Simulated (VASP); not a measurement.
# VP2 in VASP: further runs, part 2 of 2

VASP 6.6.1.

### Step 4. Single point, PBEsol, collinear spin (13.57 Å³/atom)

This run uses another cell than the first one, of 13.57 Å³/atom.

Input file INCAR:

```
SYSTEM = VP2
PREC     = Accurate       ! precision mode
ENCUT    = 520            ! plane-wave cutoff, eV
EDIFF    = 1E-6           ! SCF threshold, eV
ISMEAR   = 0              ! smearing method
SIGMA    = 0.05           ! smearing width, eV
LREAL    = .False.        ! projectors in reciprocal space
LASPH    = .True.         ! aspherical terms in the spheres
NELM     = 150            ! most SCF steps
ALGO     = Normal         ! electronic algorithm
ISIF     = 2              ! what is computed and relaxed
LWAVE    = .False.        ! write WAVECAR
LCHARG   = .False.        ! write CHGCAR
ISPIN    = 2              ! spin polarisation
MAGMOM   = 0.05 0 0       ! initial moments
LORBIT   = 11             ! projections on sites
LMAXMIX  = 4              ! l up to which the mixer works
GGA      = PS             ! functional
NBANDS   = 22             ! bands
```

Input file KPOINTS:

```
regular mesh
0
Gamma
  12 12 6
  0 0 0
```

Input file POSCAR:

```
VP2
1.0
    2.9982398184      0.0000000000      0.0000000000
   -1.4991199092      2.5965518494      0.0000000000
    0.0000000000      0.0000000000      5.2310481595
V P
1 2
Direct
    0.0000000000      0.0000000000      0.0000000000
    0.3333333333      0.6666666667      0.3142739550
    0.6666666667      0.3333333333      0.6857260450
```

Potentials or basis: VASP PAW PBE potentials, release 64 (V_sv, P).

Command:

```console
cat potpaw_PBE.64/V_sv/POTCAR potpaw_PBE.64/P/POTCAR > POTCAR
mpirun -np 1 vasp_std > vasp.out
```

OUTCAR:

```text
SYSTEM = VP2
   PREC = Accurate
   ENCUT = 520
   EDIFF = 1E-6
   ISMEAR = 0
   LREAL = .False.
   LASPH = .True.
   NELM = 150
   ISIF = 2
   ISPIN = 2
   LORBIT = 11
   GGA = PS

 ion  position               nearest neighbor table
   1  0.000  0.000  0.000-   2 2.39   3 2.39   3 2.39   2 2.39   3 2.39   2 2.39
   2  0.333  0.667  0.314-   1 2.39   1 2.39   1 2.39   3 2.60   3 2.60   3 2.60
   3  0.667  0.333  0.686-   1 2.39   1 2.39   1 2.39   2 2.60   2 2.60   2 2.60

  LATTYP: Found a hexagonal cell.
 ALAT       =     2.9982398184
 C/A-ratio  =     1.7447063865

  Lattice vectors:

 A1 = (   2.9982398184,   0.0000000000,   0.0000000000)
 A2 = (  -1.4991199092,   2.5965518494,   0.0000000000)
 A3 = (   0.0000000000,   0.0000000000,   5.2310481595)

Analysis of symmetry for initial positions (statically):
=====================================================================
 Subroutine PRICEL returns:
 Original cell was already a primitive cell.

 Routine SETGRP: Setting up the symmetry group for a
 hexagonal supercell.
[... 802 lines left out ...]
      2     -27.7406      1.00000
      3     -27.6886      1.00000
      4     -27.6886      1.00000
      5      -4.8479      1.00000
      6      -0.2703      1.00000
[... 589 lines left out ...]
     21      21.5834      0.00000
     22      21.8432      0.00000

 [... further k-points ...]
[... 5 lines left out ...]
  --------------------------------------------------------------------------------------
  -------------------------------------------------------------------------------------
  Total       -1.1390538     -1.1390538     -1.1236591      0.0000000      0.0000000     -0.0000000
  in kB      -44.8128666    -44.8128666    -44.2072077      0.0000000      0.0000000     -0.0000000
  external PRESSURE =     -44.6109803 kB  Pullay stress =       0.0000000 kB

 VOLUME and BASIS-vectors are now :
 -----------------------------------------------------------------------------
  energy-cutoff  :      520.00
  volume of cell :       40.72
      direct lattice vectors                 reciprocal lattice vectors
     2.998239818  0.000000000  0.000000000     0.333529024  0.192563072  0.000000000
    -1.499119909  2.596551849  0.000000000     0.000000000  0.385126143  0.000000000
     0.000000000  0.000000000  5.231048160     0.000000000  0.000000000  0.191166277

 POSITION                                       TOTAL-FORCE (eV/Angst)
 -----------------------------------------------------------------------------------
      0.00000      0.00000      0.00000         0.000000      0.000000      0.000000
     -0.00000      1.73103      1.64398         0.000000      0.000000      0.016510
      1.49912      0.86552      3.58707        -0.000000      0.000000     -0.016510
 -----------------------------------------------------------------------------------
    total drift:                                0.000000      0.000000     -0.000000

  FREE ENERGIE OF THE ION-ELECTRON SYSTEM (eV)
  ---------------------------------------------------
  free  energy   TOTEN  =       -22.4283369769 eV

  energy  without entropy=      -22.4254809396  energy(sigma->0) =      -22.42690896

 total charge

# of ion       s       p       d       tot
------------------------------------------
    1        2.258   6.251   3.241  11.750
    2        1.071   1.345   0.000   2.416
    3        1.071   1.345   0.000   2.416
--------------------------------------------------
tot          4.399   8.942   3.241  16.582

 magnetization (x)

# of ion       s       p       d       tot
------------------------------------------
    1        0.000   0.000   0.000   0.000
    2       -0.000  -0.000   0.000  -0.000
    3       -0.000  -0.000   0.000  -0.000
--------------------------------------------------
tot          0.000   0.000   0.000   0.000
```

OSZICAR:

```text
N       E                     dE             d eps       ncg     rms          rms(c)
DAV:   1     0.167910607266E+03    0.16791E+03   -0.10957E+04  8800   0.103E+03
DAV:   2    -0.179780377502E+02   -0.18589E+03   -0.17956E+03  9614   0.301E+02
DAV:   3    -0.245927722145E+02   -0.66147E+01   -0.65385E+01 10600   0.568E+01
DAV:   4    -0.246556061361E+02   -0.62834E-01   -0.62763E-01 10090   0.587E+00
DAV:   5    -0.246563366693E+02   -0.73053E-03   -0.73048E-03 10572   0.668E-01    0.253E+01
DAV:   6    -0.252646707691E+02   -0.60833E+00   -0.33746E+01  9238   0.394E+01    0.142E+01
DAV:   7    -0.229892959261E+02    0.22754E+01   -0.33885E+01 10346   0.350E+01    0.101E+01
DAV:   8    -0.224366560899E+02    0.55264E+00   -0.20315E+00 10034   0.935E+00    0.186E+00
DAV:   9    -0.224300929836E+02    0.65631E-02   -0.10678E-01 10790   0.197E+00    0.474E-01
DAV:  10    -0.224283268020E+02    0.17662E-02   -0.91527E-03  9886   0.696E-01    0.151E-01
DAV:  11    -0.224283454299E+02   -0.18628E-04   -0.36347E-04 10828   0.112E-01    0.742E-02
DAV:  12    -0.224283363764E+02    0.90535E-05   -0.29655E-05  9936   0.301E-02    0.409E-02
DAV:  13    -0.224283373805E+02   -0.10041E-05   -0.16870E-05 10594   0.313E-02    0.141E-02
DAV:  14    -0.224283369769E+02    0.40366E-06   -0.21072E-06  6760   0.111E-02
   1 F= -.22428337E+02 E0= -.22426909E+02  d E =-.285604E-02  mag=     0.0000
```

stdout:

```text
POSCAR found type information on POSCAR V P
 POSCAR found :  2 types and       3 ions
 scaLAPACK will be used
 -----------------------------------------------------------------------------
|                                                                             |
|                                                                             |
|     You enforced a specific xc type in the INCAR file but a different       |
|     I HOPE YOU KNOW WHAT YOU ARE DOING!                                     |
|                                                                             |
 -----------------------------------------------------------------------------

 LDA part: xc-table for (Slater+PW92), standard interpolation
 POSCAR, INCAR and KPOINTS ok, starting setup
 FFT: planning ... GRIDC
 FFT: planning ... GRID_SOFT
 FFT: planning ... GRID
 WAVECAR not read
 entering main loop
```

Wall time 60 s (1 thread of Intel Xeon 8481C, shared host); peak memory 0.27 GiB.

What came out:

```
Free energy                                           : -22.4283 eV
Pressure                                              : -4.5 GPa
Largest force                                         : 0.017 eV/Å
Net moment                                            : 0.00 μB per cell
Valence electrons inside the program's atomic spheres : V 11.75; P 2.42
```

Forces in eV/Å, atoms in the order of the input:
```
V    0.000  0.000  0.000
P    0.000  0.000  0.017
P    0.000  0.000 -0.017
```

Caveat: the cell stands under tension; the PAW data sets were made with another functional, which shifts forces and pressure a little.

### Step 5. Summary

```tsv
cell	gap on the mesh (eV)	pressure (GPa)	moment (μB)	largest force (eV/Å)
a = 2.957, b = 2.957, c = 5.169 Å, angles 90.0, 90.0, 120.0°, 3 atoms, atomic positions A	none	3.1	0.00	0.94
a = 2.979, b = 2.979, c = 5.196 Å, angles 90.0, 90.0, 120.0°, 3 atoms, atomic positions B	none	-2.4	0.00	-
a = 2.998, b = 2.998, c = 5.231 Å, angles 90.0, 90.0, 120.0°, 3 atoms, atomic positions C	none	-4.5	0.00	0.02
```

Alike in all rows: task single point; level PBEsol; potentials or basis VASP PAW PBE potentials, release 64 (V_sv, P); spin collinear; k mesh 12 × 12 × 6; cutoff (eV) 520; smearing gaussian 0.05 eV.

Caveats: the PAW data sets were made with another functional, which shifts forces and pressure a little; the cell stands under pressure (at least some runs); the cell stands under tension (at least some runs).

Total energies depend on the potentials used, so only differences within one code and one set of settings carry meaning.
